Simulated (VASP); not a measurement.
Calculation: PBEsol GGA, VASP's PBE PAW potentials (set 64) (plane waves; VASP).

The input files of a VASP run:

### POSCAR
```
ZrSe2
1.0
  1.8695412825  -3.2381407103   0.0000000000
  1.8695412825   3.2381407103   0.0000000000
  0.0000000000   0.0000000000   6.1464844437
Zr Se
1 2
Cart
  3.7390825650   0.0000000000   0.0000000000
  1.8695412825   1.0793823955   1.5835266228
  1.8695412825  -1.0793823955   4.5629578209
```

INCAR:
```
SYSTEM = ZrSe2
PREC = Accurate
ENCUT = 400
EDIFF = 1E-8
NELM = 100
ALGO = Normal
LREAL = .FALSE.
LASPH = .TRUE.
ISMEAR = 0
SIGMA = 0.05
GGA = PS
LMAXMIX = 4
LWAVE = .FALSE.
LCHARG = .FALSE.
IBRION = 1
ISIF = 2
NSW = 30
EDIFFG = -0.001
```

KPOINTS:
```
kpoints
0
Gamma
  6 6 4
```

POTCAR, in this order: Zr_sv Se (PBE.64 set). Program: vasp_std.

Output

File OUTCAR:
```
 ion  position               nearest neighbor table
   1  0.000  0.000  0.000-   2 2.68   3 2.68   3 2.68   2 2.68   3 2.68   2 2.68
   2  0.333  0.667  0.258-   1 2.68   1 2.68   1 2.68
   3  0.667  0.333  0.742-   1 2.68   1 2.68   1 2.68
  LATTYP: Found a hexagonal cell.
 ALAT       =     3.7390827574
 C/A-ratio  =     1.6438481955
 Subroutine PRICEL returns:
 Original cell was already a primitive cell.
 Subroutine GETGRP returns: Found 12 space group operations
The static configuration has the point symmetry D_3d.
The dynamic configuration has the point symmetry D_3d.
 Subroutine INISYM returns: Found 12 space group operations
 Subroutine IBZKPT returns following result:
 Found     24 irreducible k-points:

 Following reciprocal coordinates:
            Coordinates               Weight
  0.000000  0.000000  0.000000      1.000000
  0.166667  0.000000  0.000000      6.000000
  0.333333  0.000000  0.000000      6.000000
  0.500000 -0.000000  0.000000      3.000000
  0.166667  0.166667  0.000000      6.000000
  0.333333  0.166667  0.000000     12.000000
  0.333333  0.333333  0.000000      2.000000
  0.000000  0.000000  0.250000      2.000000
  0.166667  0.000000  0.250000      6.000000
  0.000000  0.166667  0.250000      6.000000
  0.333333  0.000000  0.250000      6.000000
  0.000000  0.333333  0.250000      6.000000
  0.500000 -0.000000  0.250000      6.000000
  0.166667  0.166667  0.250000     12.000000
  0.333333  0.166667  0.250000     12.000000
 -0.166667  0.500000  0.250000     12.000000
  0.333333  0.333333  0.250000      4.000000
  0.000000  0.000000  0.500000      1.000000
  0.166667  0.000000  0.500000      6.000000
  0.333333  0.000000  0.500000      6.000000
  0.500000 -0.000000  0.500000      3.000000
  0.166667  0.166667  0.500000      6.000000
...
```

File OSZICAR:
```
       N       E                     dE             d eps       ncg     rms          rms(c)
DAV:   1     0.140758418657E+03    0.14076E+03   -0.10303E+04   776   0.112E+03
DAV:   2    -0.148009055385E+02   -0.15556E+03   -0.15377E+03  1048   0.273E+02
DAV:   3    -0.221961663975E+02   -0.73953E+01   -0.73651E+01  1256   0.555E+01
DAV:   4    -0.223442893317E+02   -0.14812E+00   -0.14810E+00  1112   0.697E+00
DAV:   5    -0.223464300287E+02   -0.21407E-02   -0.21407E-02  1112   0.647E-01    0.145E+01
DAV:   6    -0.208809201547E+02    0.14655E+01   -0.68757E+00   920   0.140E+01    0.602E+00
DAV:   7    -0.207968780712E+02    0.84042E-01   -0.49450E-01   936   0.418E+00    0.265E+00
DAV:   8    -0.207902384300E+02    0.66396E-02   -0.91523E-02  1048   0.185E+00    0.527E-01
DAV:   9    -0.207902081132E+02    0.30317E-04   -0.97033E-03   952   0.782E-01    0.212E-01
DAV:  10    -0.207903235579E+02   -0.11544E-03   -0.81605E-04  1232   0.232E-01    0.801E-02
DAV:  11    -0.207903029546E+02    0.20603E-04   -0.32246E-05   872   0.433E-02    0.231E-02
DAV:  12    -0.207903083008E+02   -0.53462E-05   -0.21920E-05  1032   0.321E-02    0.659E-03
DAV:  13    -0.207903084506E+02   -0.14984E-06   -0.59434E-07  1024   0.479E-03    0.273E-03
DAV:  14    -0.207903086054E+02   -0.15477E-06   -0.42951E-07   976   0.425E-03    0.518E-04
DAV:  15    -0.207903085998E+02    0.56141E-08   -0.26645E-08   968   0.105E-03
   1 F= -.20790309E+02 E0= -.20790150E+02  d E =-.207903E+02
       N       E                     dE             d eps       ncg     rms          rms(c)
DAV:   1    -0.207903130344E+02   -0.44290E-05   -0.31741E-04   776   0.857E-02    0.997E-03
DAV:   2    -0.207903139143E+02   -0.87987E-06   -0.12210E-05   984   0.176E-02    0.412E-03
DAV:   3    -0.207903138148E+02    0.99515E-07   -0.15800E-07   984   0.239E-03    0.254E-03
DAV:   4    -0.207903137227E+02    0.92086E-07   -0.68414E-08   952   0.141E-03    0.270E-04
DAV:   5    -0.207903137166E+02    0.60563E-08   -0.77976E-09   504   0.541E-04
   2 F= -.20790314E+02 E0= -.20790152E+02  d E =-.511685E-05
       N       E                     dE             d eps       ncg     rms          rms(c)
DAV:   1    -0.207903145834E+02   -0.86070E-06   -0.33217E-04   800   0.876E-02    0.102E-02
DAV:   2    -0.207903154929E+02   -0.90953E-06   -0.12722E-05   936   0.179E-02    0.419E-03
DAV:   3    -0.207903153919E+02    0.10105E-06   -0.16708E-07  1008   0.247E-03    0.258E-03
DAV:   4    -0.207903152960E+02    0.95888E-07   -0.72524E-08   928   0.146E-03    0.262E-04
DAV:   5    -0.207903152922E+02    0.37412E-08   -0.84714E-09   432   0.565E-04
   3 F= -.20790315E+02 E0= -.20790149E+02  d E =-.157561E-05
```

### OUTCAR
```
------------------------ aborting loop because EDIFF is reached ----------------------------------------
  FORCE on cell =-STRESS in cart. coord.  units (eV):
  Direction    XX          YY          ZZ          XY          YZ          ZX
  --------------------------------------------------------------------------------------
  Total       -0.0103450     -0.0103450     -0.0700867     -0.0000000     -0.0000000      0.0000000
  in kB       -0.2227170     -0.2227171     -1.5088946     -0.0000000     -0.0000000      0.0000000
  external PRESSURE =      -0.6514429 kB  Pullay stress =       0.0000000 kB
  volume of cell :       74.42
      direct lattice vectors                 reciprocal lattice vectors
     1.869541282 -3.238140710  0.000000000     0.267445284 -0.154409596  0.000000000
     1.869541282  3.238140710  0.000000000     0.267445284  0.154409596  0.000000000
     0.000000000  0.000000000  6.146484444     0.000000000  0.000000000  0.162694628
  FREE ENERGIE OF THE ION-ELECTRON SYSTEM (eV)
  ---------------------------------------------------
  free  energy   TOTEN  =       -20.7903152922 eV

  energy  without entropy=      -20.7899825545  energy(sigma->0) =      -20.79014892

 reached required accuracy - stopping structural energy minimisation
```
(Selected blocks of OUTCAR.)

File CONTCAR:
```
ZrSe2
   1.00000000000000
     1.8695412825000000   -3.2381407103000002    0.0000000000000000
     1.8695412825000000    3.2381407103000002    0.0000000000000000
     0.0000000000000000    0.0000000000000000    6.1464844437000004
  Zr              Se
     1     2
Direct
     0.0000000000000000   -0.0000000000000000    0.0000000000000000
     0.3333330000000032    0.6666669999999968    0.2577674181967097
     0.6666669999999968    0.3333330000000032    0.7422325818032903
```

Without a dispersion term in the relaxation, distances and binding between the weakly bound layers, chains or molecules are unreliable, and so is what depends on them.

The compound is ZrSe2 in the 1T layered structure. This run relaxes the ions in a fixed cell. Symmetry was kept, so distortions that lower it aren't found. The start is the result of an earlier pass.
